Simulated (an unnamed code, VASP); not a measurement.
## Al3B2P: VASP beside the unnamed code

```xyz
6
Lattice="4.2758 0.0000 0.0000 -2.1379 3.7030 0.0000 0.0000 0.0000 6.1978" Properties=species:S:1:pos:R:3 pbc="T T T"
Al    2.1379    0.0000    0.0000
Al   -1.0690    1.8515    0.0000
Al    1.0690    1.8515    0.0000
B     0.0000    0.0000    2.1764
B     0.0000    0.0000    4.0214
P     0.0000    0.0000    0.0000
```

Alike in both runs: task relaxation of cell and atoms; functional PBE; k mesh 6 × 6 × 4; occupations gaussian, width 0.1 eV; no spin polarisation.

|  | VASP | unnamed code |
| --- | --- | --- |
| version | VASP 6.6.1 | unnamed code |
| potentials or method | VASP PAW PBE potentials, release 64 (Al, B, P) | scalar-relativistic, plane waves, PAW |
| plane-wave cutoff (eV) | 600 | 420 |
| valence electrons in the cell | 20 | 20 |

The unnamed code gave:

| Item | Value |
| --- | --- |
| gap on the k mesh at the Fermi level, each at its own relaxed structure (eV) | none |
| relaxed volume (Å³/atom) | 21.71 |
| relaxed cell length with the largest relative difference (Å) | 5.459 |
| energy change over the relaxation (meV/atom) | -1588 |

Question: What did VASP give for the same quantities?

Answer: gap on the k mesh at the Fermi level, each at its own relaxed structure (eV): none; relaxed volume (Å³/atom): 21.79; relaxed cell length with the largest relative difference (Å): 5.470; energy change over the relaxation (meV/atom): -1587.

A gap of «none» marks a metal or a gap that the smearing closes.

Caveats: the volume moved by over 15 % (VASP).

Cost of the runs:

- unnamed code: 41 s of wall time on 1 thread of an Arm Neoverse V1, started by `dft run input.yaml --threads 1 --pin off --max-ram 2560MiB --backend cpu --events-out ev --progress --plain --runs-dir out`.

Each run was timed once on a shared host, so it is rough. The unnamed code's time covers its whole relaxation, of 12 steps. The unnamed code was a development build.
